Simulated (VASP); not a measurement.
Method: PBE GGA, VASP's PBE PAW potentials (set 64) (plane waves; VASP).

VASP input:

**POSCAR**
```
PbI2
1.0
  2.2800000000  -3.9490760000   0.0000000000
  2.2800000000   3.9490760000   0.0000000000
  0.0000000000   0.0000000000   6.9800000000
Pb I
1 2
Direct
  0.0000000000   0.0000000000   0.0000000000
  0.3333330000   0.6666670000   0.2680000000
  0.6666670000   0.3333330000   0.7320000000
```

**INCAR**
```
# general
SYSTEM   =  PbI2
PREC     =  Accurate
ENCUT    =  400
LREAL    =  F
LASPH    =  T

# electronic loop
EDIFF    =  1E-6
NELM     =  100
ALGO     =  Fast
LMAXMIX  =  4

# smearing
ISMEAR   =  0
SIGMA    =  0.05

# functional
GGA      =  PE

# ions
ISIF     =  2

# output
LWAVE    =  F
LCHARG   =  F
```

File KPOINTS:
```
Automatic mesh
0
Gamma
6 6 4
0 0 0
```

POTCAR, in this order: Pb_d I (PBE.64 set). Program: vasp_std.

What VASP printed:

File OSZICAR:
```
       N       E                     dE             d eps       ncg     rms          rms(c)
DAV:   1     0.210053376215E+03    0.21005E+03   -0.10368E+04   872   0.112E+03
DAV:   2     0.949143025120E+01   -0.20056E+03   -0.19580E+03  1014   0.299E+02
DAV:   3    -0.812868038294E+01   -0.17620E+02   -0.17244E+02  1054   0.966E+01
DAV:   4    -0.872938404435E+01   -0.60070E+00   -0.59941E+00  1214   0.228E+01
DAV:   5    -0.873967588512E+01   -0.10292E-01   -0.10291E-01  1016   0.225E+00    0.360E+00
RMM:   6    -0.856039426838E+01    0.17928E+00   -0.23529E-01   940   0.296E+00    0.237E+00
RMM:   7    -0.855927844709E+01    0.11158E-02   -0.18295E-01  1011   0.217E+00    0.101E+00
RMM:   8    -0.855968977381E+01   -0.41133E-03   -0.19696E-02  1000   0.187E+00    0.118E-01
RMM:   9    -0.855913629112E+01    0.55348E-03   -0.48143E-03  1147   0.721E-01    0.106E-01
RMM:  10    -0.855922520099E+01   -0.88910E-04   -0.94713E-04  1217   0.287E-01    0.674E-02
RMM:  11    -0.855919211616E+01    0.33085E-04   -0.15672E-04  1100   0.116E-01    0.326E-02
RMM:  12    -0.855920010990E+01   -0.79937E-05   -0.54568E-05  1176   0.626E-02    0.685E-03
RMM:  13    -0.855920127275E+01   -0.11628E-05   -0.13477E-05  1124   0.321E-02    0.493E-03
RMM:  14    -0.855920096489E+01    0.30786E-06   -0.28768E-06   690   0.194E-02
   1 F= -.85592010E+01 E0= -.85592010E+01  d E =-.778305E-17
```

### OUTCAR
```
------------------------ aborting loop because EDIFF is reached ----------------------------------------
  FORCE on cell =-STRESS in cart. coord.  units (eV):
  Direction    XX          YY          ZZ          XY          YZ          ZX
  --------------------------------------------------------------------------------------
  Total        1.1395909      1.1395910      1.1582489     -0.0000000      0.0000000     -0.0000000
  in kB       14.5259246     14.5259258     14.7637515     -0.0000000      0.0000000     -0.0000000
  external PRESSURE =      14.6052007 kB  Pullay stress =       0.0000000 kB
  volume of cell :      125.69
      direct lattice vectors                 reciprocal lattice vectors
     2.280000000 -3.949076000  0.000000000     0.219298246 -0.126611896  0.000000000
     2.280000000  3.949076000  0.000000000     0.219298246  0.126611896  0.000000000
     0.000000000  0.000000000  6.980000000     0.000000000  0.000000000  0.143266476
  FREE ENERGIE OF THE ION-ELECTRON SYSTEM (eV)
  ---------------------------------------------------
  free  energy   TOTEN  =        -8.5592009649 eV

  energy  without entropy=       -8.5592009649  energy(sigma->0) =       -8.55920096
```
(Selected blocks of OUTCAR.)

The compound is PbI2 in the 1T layered structure. The cell was not relaxed at this level. The run is one of a series of settings (ALGO = Fast against the base run), some of them coarse on purpose.
